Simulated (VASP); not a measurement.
All values below come from PBEsol GGA, VASP's PBE PAW potentials (set 64) (plane waves; VASP).

Input for VASP

**INCAR**
```
SYSTEM  =  MnSb
PREC  =  Accurate; ENCUT  =  520; LREAL  =  .False.
LASPH  =  .True.
EDIFF  =  1E-7; NELM  =  100; ALGO  =  Normal
LMAXMIX  =  4
ISMEAR  =  1; SIGMA  =  0.1
GGA  =  PS
MAGMOM  =  2.9 2.9 -0.1 -0.1
ISPIN  =  2
IBRION  =  2; NSW  =  30; ISIF  =  4
EDIFFG  =  -0.01
LWAVE  =  .False.; LCHARG  =  .False.; LORBIT  =  10
```

### KPOINTS
```
K-points
0
G
  9 9 6
```

POSCAR:
```
MnSb
1.0
  1.9730174688  -3.4173665732   0.0000000000
  1.9730174688   3.4173665732   0.0000000000
  0.0000000000   0.0000000000   5.3915593818
Mn Sb
2 2
Cartesian
  0.0000000000   0.0000000000   2.6957796909
  0.0000000000   0.0000000000   0.0000000000
  1.9730174688   1.1391244693   1.3478898454
  1.9730174688  -1.1391244693   4.0436695363
```

POTCAR, in this order: Mn_pv Sb (PBE.64 set). Program: vasp_std.

Unless said otherwise, spin-orbit coupling is left out, though it shifts the bands of the heavy elements here.

Q: Estimate the energy per atom (σ→0), cell moment, pressure, band gap (on the k-mesh).

A: 
- energy per atom (σ→0): -7.118 eV/atom
- cell moment: 5.41 μB
- band gap (on the k-mesh): none (metal, semimetal or under 0.01 eV)
- pressure: 2.56 GPa

File OSZICAR:
```
...
DAV:  11    -0.284706451221E+02    0.12957E-03   -0.94867E-04  5490   0.237E-01    0.279E-01
DAV:  12    -0.284706600532E+02   -0.14931E-04   -0.42179E-04  5346   0.183E-01    0.142E-01
DAV:  13    -0.284706510675E+02    0.89857E-05   -0.87997E-05  5289   0.752E-02    0.691E-02
DAV:  14    -0.284706528659E+02   -0.17984E-05   -0.92621E-06  5183   0.252E-02    0.339E-02
DAV:  15    -0.284706511252E+02    0.17407E-05   -0.25867E-06  5198   0.152E-02    0.833E-03
DAV:  16    -0.284706507868E+02    0.33836E-06   -0.25234E-07  3827   0.479E-03    0.228E-03
DAV:  17    -0.284706507850E+02    0.18244E-08   -0.45287E-08  2453   0.202E-03
   1 F= -.28470651E+02 E0= -.28471457E+02  d E =-.284707E+02  mag=     5.4064
```

The compound is MnSb in the NiAs type structure. This cell is one point of a volume scan, at 0.97 of the reference volume.
